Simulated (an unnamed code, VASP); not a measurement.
# AlGa8N9 (random wurtzite alloy of AlN and GaN) in two plane-wave programs

One calculation is typed for both programs; each brings its own data sets. How far apart do they land? Of the first pair: The structure shown is the start of the unnamed-code relaxation below; VASP solves that cell, so the two are compared at the walk's first step.

Program: the unnamed code. Level of theory: plane waves, with VASP 6.6.1 beside it; PBE. Results are calculated unless marked as measured.

## 1. Set-up

The cell holds 72 atoms: 32 Ga, 36 N and 4 Al. Cell: a = 9.541 Å, b = 9.541 Å, c = 10.325 Å, α = 90.0°, β = 90.0°, γ = 120.0°. It derives from AlN (wurtzite), repeated 3×3×2. Wurtzite AlN, 3 x 3 x 2 conventional cells, 32 of 36 Al sites given to Ga at random (x = 0.889), lattice by Vegard's rule (a = 3.18 A, c = 5.162 A); (so at first; earlier steps may have moved the atoms), displaced by a Gaussian of 0.02 A.

As a file:

```xyz
72
Lattice="9.5412 0.0000 0.0000 -4.7706 8.2629 0.0000 0.0000 0.0000 10.3248" Properties=species:S:1:pos:R:3 pbc="T T T"
Ga    0.0066    0.0173    0.0107
Ga   -0.0002    1.8357    2.5621
Ga    0.0061    0.0131    5.1535
Ga    7.9304    2.7792    0.0045
Ga   -1.6084    4.5829    2.5659
Ga   -1.5945    2.7906    5.1264
Ga    6.3335    5.4948   10.2979
Ga   -3.1995    7.3484    2.6198
Ga    6.3170    5.4861    5.1886
Ga   -3.1540    7.3548    7.7342
Ga    3.1787    1.8758    2.5626
Ga   -1.5780    8.2471    5.1833
Ga    3.1895    1.8345    7.7338
Ga    1.6259    2.7482   10.3187
Ga    1.6009    4.5640    2.5719
Ga    1.6091    2.7729    5.1844
Ga    1.6300    4.6234    7.7627
Ga   -0.0346    5.5065   10.3131
Ga   -0.0135    7.3224    2.5819
Ga    0.0065    7.3673    7.7315
Ga    6.3799    0.0281    0.0183
Ga    6.3748    1.8379    2.5643
Ga    6.3542    0.0311    5.1891
Ga    6.4126    1.8226    7.7793
Ga    4.7632    2.7519   10.3070
Ga    4.7529    4.5735    2.5724
Ga    4.7585    2.7486    5.1301
Ga    4.7528    4.5849    7.7320
Ga    3.1705    5.5072    0.0161
Ga    3.1782    7.3249    2.5753
Ga    3.2085    5.4615    5.1915
Ga    3.1712    7.3511    7.7308
N    -0.0149    1.8597    0.6357
N     9.5031    0.0129    3.2013
N    -0.0258    1.8544    5.7983
N     0.0060    0.0386    8.3658
N    -1.6346    4.5637    0.6337
N     7.9339    2.7644    3.2205
N    -1.5944    4.5841    5.8056
N     7.9389    2.7677    8.3681
N    -3.1768    7.3342    0.6144
N     6.3403    5.4916    3.2063
N    -3.1761    7.3431    5.8164
N    -3.1814    5.5386    8.3463
N     3.2035    1.8403    0.6258
N    -1.6098    8.2533    3.2315
N     3.1978    1.8127    5.7750
N     3.1655    0.0002    8.3962
N     1.5894    4.6127    0.6457
N     1.5839    2.7830    3.2429
N     1.6095    4.6448    5.7907
N     1.6008    2.7738    8.3445
N    -0.0010    7.3442    0.6817
N    -0.0141    5.5074    3.2077
N    -0.0305    7.3395    5.8098
N     0.0200    5.5334    8.3675
N     6.3744    1.8603    0.5996
N     1.6146    8.2477    3.2319
N     6.3201    1.8658    5.8205
N     6.3617    0.0288    8.3773
N     4.7608    4.5918    0.6554
N     4.7838    2.7483    3.2000
N     4.7745    4.6121    5.8026
N     4.7610    2.7397    8.3902
N     3.1833    7.4042    0.6294
N     3.1992    5.5002    3.2108
N     3.2059    7.3382    5.7561
N     3.1618    5.5006    8.3759
Al   -0.0129    1.8505    7.7155
Al   -1.6147    4.5624    7.7429
Al    3.2121    0.0086    0.0056
Al   -0.0045    5.4996    5.1651
```

## 2. The unnamed code: relaxation, PBE

The unnamed code runs on its PAW soft_1 files.

The two programs are compared at the cell with which this relaxation starts, whose forces are those of its first step.

Contents of input.yaml:

```yaml
crystal:
  lattice:
    - [9.5412, 0.0, 0.0]
    - [-4.7706, 8.26292, 0.0]
    - [0.0, 0.0, 10.3248]
  atoms:
    - { symbol: Ga, position: [0.00174, 0.00209, 0.00104] }
    - { symbol: "N", position: [0.11097, 0.22507, 0.06157] }
    - { symbol: Ga, position: [0.11106, 0.22216, 0.24815] }
    - { symbol: "N", position: [0.99679, 0.00156, 0.31006] }
    - { symbol: Ga, position: [0.00143, 0.00159, 0.49914] }
    - { symbol: "N", position: [0.10951, 0.22443, 0.56159] }
    - { symbol: Al, position: [0.11062, 0.22395, 0.74728] }
    - { symbol: "N", position: [0.00296, 0.00467, 0.81026] }
    - { symbol: Ga, position: [0.99935, 0.33635, 0.00044] }
    - { symbol: "N", position: [0.10484, 0.55231, 0.06138] }
    - { symbol: Ga, position: [0.10875, 0.55464, 0.24852] }
    - { symbol: "N", position: [0.99882, 0.33455, 0.31192] }
    - { symbol: Ga, position: [0.00174, 0.33772, 0.49651] }
    - { symbol: "N", position: [0.11028, 0.55478, 0.5623] }
    - { symbol: Al, position: [0.10684, 0.55215, 0.74993] }
    - { symbol: "N", position: [0.99954, 0.33495, 0.81049] }
    - { symbol: Ga, position: [0.9963, 0.66499, 0.99739] }
    - { symbol: "N", position: [0.11084, 0.8876, 0.05951] }
    - { symbol: Ga, position: [0.10932, 0.88932, 0.25374] }
    - { symbol: "N", position: [0.99682, 0.66461, 0.31054] }
    - { symbol: Ga, position: [0.99405, 0.66394, 0.50254] }
    - { symbol: "N", position: [0.11146, 0.88868, 0.56334] }
    - { symbol: Ga, position: [0.11448, 0.8901, 0.74909] }
    - { symbol: "N", position: [0.00171, 0.67029, 0.80837] }
    - { symbol: Al, position: [0.33718, 0.00104, 0.00054] }
    - { symbol: "N", position: [0.44711, 0.22272, 0.06061] }
    - { symbol: Ga, position: [0.44666, 0.22701, 0.2482] }
    - { symbol: "N", position: [0.33069, 0.99883, 0.31298] }
    - { symbol: Ga, position: [0.33365, 0.99808, 0.50202] }
    - { symbol: "N", position: [0.44485, 0.21938, 0.55933] }
    - { symbol: Ga, position: [0.44529, 0.22201, 0.74905] }
    - { symbol: "N", position: [0.33178, 2.0e-05, 0.81321] }
    - { symbol: Ga, position: [0.3367, 0.33259, 0.99941] }
    - { symbol: "N", position: [0.4457, 0.55824, 0.06254] }
    - { symbol: Ga, position: [0.44396, 0.55235, 0.2491] }
    - { symbol: "N", position: [0.33441, 0.3368, 0.31409] }
    - { symbol: Ga, position: [0.33644, 0.33558, 0.50213] }
    - { symbol: "N", position: [0.44975, 0.56212, 0.56085] }
    - { symbol: Ga, position: [0.45061, 0.55954, 0.75185] }
    - { symbol: "N", position: [0.33562, 0.33569, 0.8082] }
    - { symbol: Ga, position: [0.32958, 0.66641, 0.99887] }
    - { symbol: "N", position: [0.4443, 0.88882, 0.06603] }
    - { symbol: Ga, position: [0.44168, 0.88618, 0.25007] }
    - { symbol: "N", position: [0.33178, 0.66652, 0.31068] }
    - { symbol: Al, position: [0.33231, 0.66557, 0.50026] }
    - { symbol: "N", position: [0.44092, 0.88824, 0.5627] }
    - { symbol: Ga, position: [0.44649, 0.89161, 0.74883] }
    - { symbol: "N", position: [0.33693, 0.66967, 0.81043] }
    - { symbol: Ga, position: [0.67037, 0.0034, 0.00177] }
    - { symbol: "N", position: [0.78066, 0.22514, 0.05807] }
    - { symbol: Ga, position: [0.77935, 0.22243, 0.24836] }
    - { symbol: "N", position: [0.6683, 0.99816, 0.31302] }
    - { symbol: Ga, position: [0.66785, 0.00376, 0.50259] }
    - { symbol: "N", position: [0.7753, 0.2258, 0.56374] }
    - { symbol: Ga, position: [0.78239, 0.22058, 0.75346] }
    - { symbol: "N", position: [0.6685, 0.00348, 0.81138] }
    - { symbol: Ga, position: [0.66574, 0.33304, 0.99828] }
    - { symbol: "N", position: [0.77683, 0.55571, 0.06348] }
    - { symbol: Ga, position: [0.77489, 0.5535, 0.24915] }
    - { symbol: "N", position: [0.66769, 0.33261, 0.30993] }
    - { symbol: Ga, position: [0.66505, 0.33264, 0.49687] }
    - { symbol: "N", position: [0.77949, 0.55817, 0.56201] }
    - { symbol: Ga, position: [0.77557, 0.55488, 0.74888] }
    - { symbol: "N", position: [0.66478, 0.33157, 0.81263] }
    - { symbol: Ga, position: [0.66554, 0.66649, 0.00156] }
    - { symbol: "N", position: [0.78168, 0.89608, 0.06096] }
    - { symbol: Ga, position: [0.77634, 0.88648, 0.24943] }
    - { symbol: "N", position: [0.66813, 0.66565, 0.31098] }
    - { symbol: Ga, position: [0.66676, 0.66096, 0.50282] }
    - { symbol: "N", position: [0.78005, 0.88809, 0.5575] }
    - { symbol: Ga, position: [0.77719, 0.88965, 0.74876] }
    - { symbol: "N", position: [0.66423, 0.6657, 0.81124] }
kpoints:
  mp_grid: { grid: [1, 1, 1] }
hamiltonian:
  xc: pbe
  pseudopotentials: { kind: paw, paw: { folder: soft_1 } }
scf:
  occupations: { method: fermi_dirac, width: 0.025 }
output:
  forces: true
relax:
  f_tol: 0.05
  max_steps: 150
  cell: {}
```

On the command line:

```
> dft run input.yaml --threads 4 --pin off --max-ram 8192MiB --backend cpu --events-out ev --progress --plain --runs-dir out
```

Numbers of over 12 decimals in the logs are rounded to 6 here.

Output:

```text
Engine: dft, aarch64-unknown-linux-gnu
Pseudopotentials: kind: paw
Pseudopotential: Ga, paw, valence charge 13, recommended cutoff 420 eV (normal), soft_1/Ga.paw
Pseudopotential: N, paw, valence charge 5, recommended cutoff 420 eV (normal), soft_1/N.paw
Pseudopotential: Al, paw, valence charge 3, recommended cutoff 420 eV (normal), soft_1/Al.paw
Functional definition: PBE
  parameter kappa = 0.804
  parameter beta = 0.066725
  exchange = pbe_x(kappa = kappa, mu = beta*pi^2/3)
  correlation = pbe_c(beta = beta)
Crystal: 72 atoms, lattice volume = 813.988 Å³
Basis set: ecut = 420 eV, 15863 PW (Γ), exchange–correlation on 128×128×144 points (8 copies of the dense FFT grid, shifted against one another)
Bands: 376, of which v1, the nominal top of the filled ones, is band 304 counted from 1 (303 counted from 0)
Symmetry: 1 space group operations
Space group: P1 (ITA 1), of the structure as read, at distance tolerance 9.3e-5 Å
k-points: 1
Non-local potential: Ga, projectors of the file, l = 0: 2, l = 1: 2, l = 2: 3, l = 3: 1
Non-local potential: N, projectors of the file, l = 0: 2, l = 1: 2, l = 2: 1
Non-local potential: Al, projectors of the file, l = 0: 2, l = 1: 2, l = 2: 1
PAW form: soft (Blöchl's): semilocal exchange-correlation on the pseudo side does not see the compensation charge
PAW one-centre angular grid: Ga, 590 points (default); XC on 64 Gauss nodes
PAW one-centre angular grid: N, 110 points (default); XC on 64 Gauss nodes
PAW one-centre angular grid: Al, 110 points (default); XC on 64 Gauss nodes
Initial density: superposition of atomic densities (chi_scale 0.1, normalization cell, long waves kept (reshape's long-wave potential 0.21 eV rms))
Initial wavefunctions: pseudopotential atomic-orbital guess
Functional: x = pbe(κ = 0.804, μ = 0.219515), c = pbe(β = 0.066725)
SCF iter   1: F=—  HF=-137093.419865 eV  |F-HF|=—  |Δ(HF+E_count)|=         —  Δρ=1.19e-1  dr2=1.05e2  ethr=3.10e-3  ⟨swp⟩=5.0  Hψ=1180  notcnv=0  defer=15
preconditioner: auto → Resta (q_TF=auto, 2.599 Å⁻¹)  ε∞=4.7  [insulator: Δε(μ)=2.973 eV  Ē_g=16.768 eV  σ=0.025 eV  W_gap=1.00  n_scr=236 (ndim 8)  ℏωp=32.1 eV  f_vac=0.000  D(μ)=0.00/eV (n_scr^D=0)  ε∞_Penn≈4.7]
SCF iter   2: F=—  HF=-137065.935176 eV  |F-HF|=—  |Δ(HF+E_count)|=    2.75e1  Δρ=4.86e-2  dr2=1.11e1  ethr=3.10e-3  ⟨swp⟩=2.0  Hψ=741  notcnv=0  defer=68
SCF iter   3: F=—  HF=-137064.025153 eV  |F-HF|=—  |Δ(HF+E_count)|=    1.91e0  Δρ=1.95e-2  dr2=2.25e0  ethr=1.83e-3  ⟨swp⟩=2.0  Hψ=312  notcnv=0  defer=68
SCF iter   4: F=—  HF=-137063.790570 eV  |F-HF|=—  |Δ(HF+E_count)|=   2.35e-1  Δρ=3.07e-3  dr2=9.15e-2  ethr=3.71e-4  ⟨swp⟩=3.0  Hψ=616  notcnv=0  defer=68
SCF iter   5: F=—  HF=-137063.796570 eV  |F-HF|=—  |Δ(HF+E_count)|=   6.00e-3  Δρ=2.89e-3  dr2=3.70e-2  ethr=1.51e-5  ⟨swp⟩=2.0  Hψ=615  notcnv=0  defer=68
SCF iter   6: F=—  HF=-137063.811373 eV  |F-HF|=—  |Δ(HF+E_count)|=   1.48e-2  Δρ=1.10e-3  dr2=6.49e-3  ethr=6.08e-6  ⟨swp⟩=2.0  Hψ=580  notcnv=0  defer=68
SCF iter   7: F=—  HF=-137063.815287 eV  |F-HF|=—  |Δ(HF+E_count)|=   3.91e-3  Δρ=2.98e-4  dr2=7.03e-4  ethr=1.07e-6  ⟨swp⟩=2.0  Hψ=612  notcnv=0  defer=68
SCF iter   8: F=—  HF=-137063.815516 eV  |F-HF|=—  |Δ(HF+E_count)|=   2.29e-4  Δρ=7.37e-5  dr2=4.85e-5  ethr=1.16e-7  ⟨swp⟩=2.0  Hψ=612  notcnv=0  defer=68
SCF iter   9: F=—  HF=-137063.815863 eV  |F-HF|=—  |Δ(HF+E_count)|=   3.47e-4  Δρ=1.98e-5  dr2=3.14e-6  ethr=7.97e-9  ⟨swp⟩=2.0  Hψ=680  notcnv=0  defer=68
SCF iter  10: F=—  HF=-137063.815865 eV  |F-HF|=—  |Δ(HF+E_count)|=   1.74e-6  Δρ=1.25e-5  dr2=1.16e-6  ethr=5.17e-10  ⟨swp⟩=2.0  Hψ=612  notcnv=0  defer=68
SCF iter  11: F=-137063.815864 eV  HF=-137063.815864 eV  |F-HF|=1.23e-8  |Δ(HF+E_count)|=   1.80e-7  Δρ=2.56e-6  dr2=5.09e-8  ethr=1.64e-11  ⟨swp⟩=2.0  Hψ=1295  notcnv=0
SCF 1 converged in 11 iterations: F = -137063.815864 eV  dr2 = 5.09e-8
  greatest PAW one-centre occupation: 0.995 electrons in one spin orbital (limit 2), on the Ga atom at site 38 (counted from 0), in its partial waves of l = 2
relax step   1: F+E_penalty+E_count = -137063.81586444 eV  Δ(F+E_penalty+E_count) = +0.000e0 eV  max|allowed force component| = 1.296e0 eV/Å  Δτ_max = 0.0000 Å  P = +5.858 GPa  Ω = 813.988 Å³  (11 SCF iters, dr2 threshold 1.00e-7 eV, accepted)
Crystal: 72 atoms, lattice volume = 828.519 Å³
Basis set: ecut = 420 eV, 16175 PW (Γ), exchange–correlation on 128×128×144 points (8 copies of the dense FFT grid, shifted against one another)
Initial density: handed on by an earlier stage of this run
Initial wavefunctions: those handed on with the density
iter 1 solved again at ethr=5.71e-5 eV; its pass at ethr=3.10e-3 eV (dr2=3.47e-1 eV) is discarded
SCF iter   1: F=—  HF=-137065.055677 eV  |F-HF|=—  |Δ(HF+E_count)|=         —  Δρ=8.33e-3  dr2=3.52e-1  ethr=5.71e-5  ⟨swp⟩=4.0  Hψ=1721  notcnv=0
[...]
atom  32  N      0.00001013    -0.00010751     0.00038808
  atom  33  Ga    -0.00034465    -0.00007986     0.00009810
  atom  34  N      0.00005173     0.00002300     0.00018714
  atom  35  Ga     0.00013189    -0.00021543    -0.00056295
  atom  36  N     -0.00009339     0.00011066     0.00061497
  atom  37  Ga     0.00001670    -0.00024349    -0.00056700
  atom  38  N     -0.00034462    -0.00001276     0.00032758
  atom  39  Ga    -0.00055045    -0.00022738    -0.00032195
  atom  40  N     -0.00008235     0.00000121     0.00005240
  atom  41  Ga    -0.00023086    -0.00012724    -0.00054028
  atom  42  N     -0.00029277     0.00020771     0.00008971
  atom  43  Ga    -0.00004722    -0.00036261    -0.00053558
  atom  44  N      0.00004572     0.00039514     0.00095484
  atom  45  Al    -0.00014972    -0.00012844    -0.00025075
  atom  46  N     -0.00001695    -0.00045468     0.00032740
  atom  47  Ga    -0.00034838    -0.00011502    -0.00046638
  atom  48  N      0.00015388     0.00006939     0.00050199
  atom  49  Ga     0.00019548     0.00011896    -0.00020736
  atom  50  N     -0.00010704    -0.00009818     0.00053153
  atom  51  Ga     0.00005807    -0.00011570    -0.00058187
  atom  52  N      0.00002003     0.00015547     0.00067856
  atom  53  Ga     0.00049321     0.00029366    -0.00049174
  atom  54  N     -0.00010738     0.00005478     0.00070377
  atom  55  Ga    -0.00011030    -0.00047266    -0.00045727
[...]
atom  65  Ga    -0.00013949    -0.00024299    -0.00068259
  atom  66  N     -0.00005703     0.00030062     0.00015829
  atom  67  Ga    -0.00009550    -0.00013128    -0.00012462
  atom  68  N     -0.00029691     0.00004572     0.00033209
  atom  69  Ga     0.00010727    -0.00002169    -0.00028532
  atom  70  N      0.00003165     0.00018726     0.00037875
  atom  71  Ga    -0.00035769    -0.00021906    -0.00043852
  atom  72  N      0.00016886     0.00027006     0.00064723
  max |Σ_I F_I| component: 1.26e-6 eV/Å
--- Stress (GPa, compression-positive) ---
       -0.000647      -0.000366      -0.000324
       -0.000365      -0.000465       0.000588
       -0.000324       0.000588       0.001612
  P = ⅓ Tr σ = 0.0002 GPa (0.002 kbar)
--- Relaxed structure (5 steps of the walk, 5 accepted, 2 SCFs on fresh bases) ---
  F+E_penalty+E_count = -137065.34045961 eV   max|allowed force component| = 9.548e-4 eV/Å   (the final SCF, on the basis selected at the relaxed cell)
  cell:  # Å, volume = 837.9926 Å³
    - [9.647475, -0.000232576, -3.101522611832947e-5]
    - [-4.823939, 8.355294, 2.567677231998117e-5]
    - [-3.356244566999205e-5, 1.2706710888654077e-5, 10.396110]
  atoms:
    - { symbol: Ga, position: [0.00107477, 0.00101912, -0.00116227] }
    - { symbol: N, position: [0.111023, 0.223109, 0.060984] }
    - { symbol: Ga, position: [0.111105, 0.223034, 0.250115] }
    - { symbol: N, position: [1.000566, 0.000725602, 0.311479] }
    - { symbol: Ga, position: [0.000920527, 0.00152183, 0.501159] }
    - { symbol: N, position: [0.111301, 0.222651, 0.567206] }
    - { symbol: Al, position: [0.111228, 0.223642, 0.750863] }
    - { symbol: N, position: [0.00295845, 0.00639313, 0.809059] }
    - { symbol: Ga, position: [1.000968, 0.334639, -0.00215987] }
    - { symbol: N, position: [0.111363, 0.555884, 0.062072] }
    - { symbol: Ga, position: [0.112175, 0.556359, 0.251422] }
    - { symbol: N, position: [1.000478, 0.334065, 0.313026] }
    - { symbol: Ga, position: [0.00206538, 0.335242, 0.502506] }
    - { symbol: N, position: [0.117082, 0.559173, 0.565171] }
    - { symbol: Al, position: [0.111679, 0.555565, 0.749754] }
    - { symbol: N, position: [1.006094, 0.337236, 0.806608] }
    - { symbol: Ga, position: [1.001330, 0.667630, 0.998860] }
    - { symbol: N, position: [0.116368, 0.891993, 0.058372] }
    - { symbol: Ga, position: [0.111368, 0.889535, 0.248935] }
    - { symbol: N, position: [1.000538, 0.667592, 0.311611] }
    - { symbol: Ga, position: [1.001771, 0.667153, 0.501231] }
    - { symbol: N, position: [0.111628, 0.889710, 0.562179] }
    - { symbol: Ga, position: [0.112186, 0.889926, 0.751275] }
    - { symbol: N, position: [0.0031479, 0.664041, 0.808688] }
    - { symbol: Al, position: [0.333461, 0.000332984, 0.000946998] }
    - { symbol: N, position: [0.441435, 0.217312, 0.058664] }
    - { symbol: Ga, position: [0.444039, 0.222450, 0.248844] }
    - { symbol: N, position: [0.333329, 1.000571, 0.311002] }
    - { symbol: Ga, position: [0.333471, 0.999763, 0.499986] }
    - { symbol: N, position: [0.444294, 0.222327, 0.561822] }
    - { symbol: Ga, position: [0.443211, 0.221719, 0.751141] }
    - { symbol: N, position: [0.333666, 0.000320086, 0.817162] }
    - { symbol: Ga, position: [0.333167, 0.333296, 0.998957] }
    - { symbol: N, position: [0.443812, 0.556085, 0.061341] }
    - { symbol: Ga, position: [0.443539, 0.556498, 0.251298] }
    - { symbol: N, position: [0.333302, 0.333529, 0.311599] }
    - { symbol: Ga, position: [0.332553, 0.333955, 0.501222] }
    - { symbol: N, position: [0.441670, 0.558904, 0.558932] }
    - { symbol: Ga, position: [0.442573, 0.555487, 0.748810] }
    - { symbol: N, position: [0.327998, 0.331479, 0.808948] }
    - { symbol: Ga, position: [0.332982, 0.667852, 0.998963] }
    - { symbol: N, position: [0.441290, 0.891533, 0.059736] }
    - { symbol: Ga, position: [0.443480, 0.888192, 0.250151] }
    - { symbol: N, position: [0.333240, 0.667471, 0.317836] }
    - { symbol: Al, position: [0.332522, 0.667047, 0.502273] }
    - { symbol: N, position: [0.441566, 0.884043, 0.559905] }
    - { symbol: Ga, position: [0.442895, 0.888669, 0.750049] }
    - { symbol: N, position: [0.327677, 0.664368, 0.809356] }
    - { symbol: Ga, position: [0.665604, 0.000344561, -2.4572658671565106e-5] }
[...]
- { symbol: Ga, position: [0.778672, 0.223161, 0.250008] }
[...]
- { symbol: Ga, position: [0.665512, -0.00038307, 0.499876] }
[...]
- { symbol: Ga, position: [0.779488, 0.223624, 0.749832] }
[...]
- { symbol: Ga, position: [0.666026, 0.333181, 0.999904] }
    - { symbol: N, position: [0.778460, 0.556428, 0.060495] }
    - { symbol: Ga, position: [0.778267, 0.556367, 0.249864] }
    - { symbol: N, position: [0.666360, 0.333667, 0.310343] }
    - { symbol: Ga, position: [0.666409, 0.333657, 0.499725] }
    - { symbol: N, position: [0.777963, 0.556203, 0.560691] }
    - { symbol: Ga, position: [0.778675, 0.556076, 0.749703] }
    - { symbol: N, position: [0.666740, 0.333784, 0.811046] }
    - { symbol: Ga, position: [0.666414, 0.667114, -0.000222624] }
    - { symbol: N, position: [0.778308, 0.889764, 0.060520] }
    - { symbol: Ga, position: [0.778218, 0.889637, 0.249886] }
    - { symbol: N, position: [0.666701, 0.667208, 0.310725] }
    - { symbol: Ga, position: [0.665860, 0.667153, 0.499787] }
    - { symbol: N, position: [0.777871, 0.889500, 0.560883] }
    - { symbol: Ga, position: [0.778655, 0.890279, 0.749749] }
    - { symbol: N, position: [0.666119, 0.666893, 0.810456] }
```

Elapsed: 63 s, on 4 threads of Arm Neoverse V1, shared host; peak memory 1.2 GiB.

[end of part 1 of 2]

[Lines on the potential files, build, host, timing and source positions are cut from VASP's logs without a mark.]

[Logs are printed without paths, hosts, clocks, repeated set-up lines and the standing remarks that a program may print on its own settings, such as how far it seeks lower states.]

[Hosts, paths, dates, database ids (printed as entryN), source tags and the programs' standing remarks are cut or masked in the printed files.]

[VASP runs that did not converge can be left out without a line of their own.]
